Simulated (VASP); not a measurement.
OSZICAR of a VASP run on CaO (rock salt):

**OSZICAR**
```
       N       E                     dE             d eps       ncg     rms          rms(c)
DAV:   1     0.146663906387E+03    0.14666E+03   -0.97684E+03  1128   0.160E+03
DAV:   2    -0.745166049262E+01   -0.15412E+03   -0.14529E+03  1308   0.376E+02
DAV:   3    -0.144445577992E+02   -0.69929E+01   -0.69273E+01  1428   0.821E+01
DAV:   4    -0.146707176557E+02   -0.22616E+00   -0.22597E+00  1576   0.132E+01
DAV:   5    -0.146741304760E+02   -0.34128E-02   -0.34123E-02  1420   0.164E+00    0.826E+00
DAV:   6    -0.131107899871E+02    0.15633E+01   -0.71104E+00  1328   0.272E+01    0.323E+00
DAV:   7    -0.130740304669E+02    0.36760E-01   -0.55556E-01  1472   0.788E+00    0.164E+00
DAV:   8    -0.130601869894E+02    0.13843E-01   -0.66128E-02  1352   0.306E+00    0.376E-01
DAV:   9    -0.130581744822E+02    0.20125E-02   -0.18450E-02  1356   0.131E+00    0.126E-01
DAV:  10    -0.130583121750E+02   -0.13769E-03   -0.15820E-03  1304   0.451E-01    0.249E-02
DAV:  11    -0.130583447987E+02   -0.32624E-04   -0.13996E-04  1564   0.119E-01    0.208E-02
DAV:  12    -0.130583375786E+02    0.72201E-05   -0.27163E-05  1324   0.652E-02    0.250E-03
DAV:  13    -0.130583377535E+02   -0.17487E-06   -0.24688E-06  1224   0.161E-02
   1 F= -.87818192E+01 E0= -.87818192E+01  d E =-.878182E+01
```

### Question
Which electronic solver shows in the log?

### Answer
It is blocked Davidson (ALGO = Normal, or the opening steps of other solvers). The INCAR had ALGO = Normal.

### Question
Can the final energy be trusted as converged?

### Answer
The calculation finished and met its thresholds. It stopped with EDIFF = 1E-6, NELM = 100, NSW = 40 and EDIFFG = -0.02 after 1 ionic step (PBEsol GGA, plane waves, VASP's PBE PAW potentials (set 64)).

The compound is CaO in the rock salt structure. This run relaxes it under an external pressure of 30 GPa (PSTRESS = 300), so F on the last line of the log is the enthalpy, which includes the pressure–volume term. The energy itself is the one on the last DAV line.
